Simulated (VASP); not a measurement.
All values below come from revPBE GGA, VASP's PBE PAW potentials (set 64) (plane waves; VASP).

A VASP calculation is set up with these files.

**KPOINTS**
```
k-points along high-symmetry lines
10
Line-mode
Reciprocal
  0.000000   0.000000   0.000000 ! GAMMA
 -0.000000   0.500000   0.000000 ! M

 -0.000000   0.500000   0.000000 ! M
 -0.333333   0.666667   0.000000 ! K

 -0.333333   0.666667   0.000000 ! K
  0.000000   0.000000   0.000000 ! GAMMA

  0.000000   0.000000   0.000000 ! GAMMA
  0.000000   0.000000   0.500000 ! A

  0.000000   0.000000   0.500000 ! A
 -0.000000   0.500000   0.500000 ! L

 -0.000000   0.500000   0.500000 ! L
 -0.333333   0.666667   0.500000 ! H

 -0.333333   0.666667   0.500000 ! H
  0.000000   0.000000   0.500000 ! A

 -0.000000   0.500000   0.500000 ! L
 -0.000000   0.500000   0.000000 ! M

 -0.333333   0.666667   0.500000 ! H
 -0.333333   0.666667   0.000000 ! K
```

### INCAR
```
SYSTEM = MoSe2
PREC = Accurate
ENCUT = 520
EDIFF = 1E-7
NELM = 100
ALGO = Normal
LREAL = .FALSE.
LASPH = .TRUE.
ISMEAR = 0
SIGMA = 0.05
GGA = RE
LMAXMIX = 4
LWAVE = .FALSE.
LCHARG = .FALSE.
LORBIT = 11
ICHARG = 11
```

POSCAR:
```
MoSe2
33.8458610
  0.0493903279  -0.0855465704   0.0000000000
  0.0493903279   0.0855465704   0.0000000000
  0.0000000000   0.0000000000   0.4999999944
Mo Se
2 4
Cartesian
  0.0493903279   0.0285155805   0.1249999986
  0.0493903279  -0.0285155805   0.3749999958
  0.0493903279   0.0285155805   0.4243769854
  0.0493903279  -0.0285155805   0.1743769882
  0.0493903279  -0.0285155805   0.0756230090
  0.0493903279   0.0285155805   0.3256230062
```

POTCAR, in this order: Mo_sv Se (PBE.64 set). Program: vasp_std. Read from the step before: CHGCAR.

The run wrote:

### OUTCAR
```
 ion  position               nearest neighbor table
   1  0.333  0.667  0.250-   4 2.55   5 2.55   4 2.55   5 2.55   4 2.55   5 2.55
   2  0.667  0.333  0.750-   3 2.55   6 2.55   3 2.55   6 2.55   3 2.55   6 2.55
   3  0.333  0.667  0.849-   2 2.55   2 2.55   2 2.55
   4  0.667  0.333  0.349-   1 2.55   1 2.55   1 2.55
   5  0.667  0.333  0.151-   1 2.55   1 2.55   1 2.55
   6  0.333  0.667  0.651-   2 2.55   2 2.55   2 2.55
  LATTYP: Found a hexagonal cell.
 ALAT       =     3.3433167288
 C/A-ratio  =     5.0617191500
 Subroutine PRICEL returns:
 Original cell was already a primitive cell.
 Subroutine GETGRP returns: Found 24 space group operations
The static configuration has the point symmetry D_3d.
 The point group associated with its full space group is D_6h.
The dynamic configuration has the point symmetry D_3d.
 Subroutine INISYM returns: Found 24 space group operations
   k-points           NKPTS =     90   k-points in BZ     NKDIM =     90   number of bands    NBANDS=     31
   number of dos      NEDOS =    301   number of ions     NIONS =      6
   total plane-waves  NPLWV =  98784
   dimension x,y,z NGX =    28 NGY =   28 NGZ =  126
   dimension x,y,z NGXF=    56 NGYF=   56 NGZF=  252
   ions per type =               2   4
   PREC   = accura    normal or accurate (medium, high low for compatibility)
   ISTART =      0    job   : 0-new  1-cont  2-samecut
...
```

OSZICAR:
```
       N       E                     dE             d eps       ncg     rms          rms(c)
DAV:   1     0.428866064725E+03    0.42887E+03   -0.28707E+04  6668   0.150E+03
DAV:   2    -0.122590381084E+02   -0.44113E+03   -0.43150E+03  7208   0.357E+02
DAV:   3    -0.363749302296E+02   -0.24116E+02   -0.23718E+02  6987   0.712E+01
DAV:   4    -0.371296730425E+02   -0.75474E+00   -0.75164E+00  7201   0.116E+01
DAV:   5    -0.371484100338E+02   -0.18737E-01   -0.18722E-01  7552   0.169E+00
DAV:   6    -0.371488697910E+02   -0.45976E-03   -0.45956E-03  7346   0.241E-01
DAV:   7    -0.371488824098E+02   -0.12619E-04   -0.12615E-04  7606   0.341E-02
DAV:   8    -0.371488827770E+02   -0.36724E-06   -0.36714E-06  7108   0.510E-03
DAV:   9    -0.371488827909E+02   -0.13863E-07   -0.13921E-07  5025   0.847E-04
   1 F= -.37148883E+02 E0= -.37148883E+02  d E =-.102353E-28
```

OUTCAR:
```
 val. band max:        3.1751885052   @ k =  -0.3333   0.6667   0.0000

 cond. band min:       4.5635852397   @ k =  -0.3333   0.6667   0.0000



 k-point     1 :       0.0000    0.0000    0.0000
  band No.  band energies     occupation
      1     -57.7085      2.00000
      2     -57.7085      2.00000
      3     -31.8335      2.00000
      4     -31.8334      2.00000
      5     -31.6969      2.00000
      6     -31.6969      2.00000
      7     -31.6969      2.00000
      8     -31.6969      2.00000
      9     -10.8902      2.00000
     10     -10.8856      2.00000
     11      -9.9108      2.00000
     12      -9.9030      2.00000
     13      -2.1478      2.00000
     14      -2.0815      2.00000
     15       1.0455      2.00000
     16       1.0455      2.00000
     17       1.0457      2.00000
     18       1.0457      2.00000
     19       1.2798      2.00000
     20       1.5681      2.00000
     21       1.9985      2.00000
     22       1.9985      2.00000
     23       1.9989      2.00000
     24       1.9990      2.00000
     25       2.8809      2.00000
     26       3.0588      2.00000
     27       5.9271      0.00000
     28       5.9275      0.00000
     29       5.9281      0.00000
     30       5.9315      0.00000
     31       6.1562      0.00000

 k-point     2 :       0.0000    0.0556    0.0000
  band No.  band energies     occupation
      1     -57.7079      2.00000
      2     -57.7079      2.00000
      3     -31.8321      2.00000
      4     -31.8321      2.00000
      5     -31.7036      2.00000
      6     -31.7036      2.00000
      7     -31.6984      2.00000
      8     -31.6984      2.00000
      9     -10.8504      2.00000
     10     -10.8457      2.00000
     11      -9.8890      2.00000
     12      -9.8812      2.00000
     13      -2.0976      2.00000
     14      -2.0314      2.00000
     15       0.9366      2.00000
     16       0.9368      2.00000
     17       1.0858      2.00000
     18       1.0860      2.00000
...
```

The density is held fixed in this step, so its total energy and stress have no physical meaning. Without a dispersion term in the relaxation, distances and binding between the weakly bound layers, chains or molecules are unreliable, and so is what depends on them.

The compound is MoSe2 in the 2H layered structure. It was relaxed first, which changed the volume by +35 %.
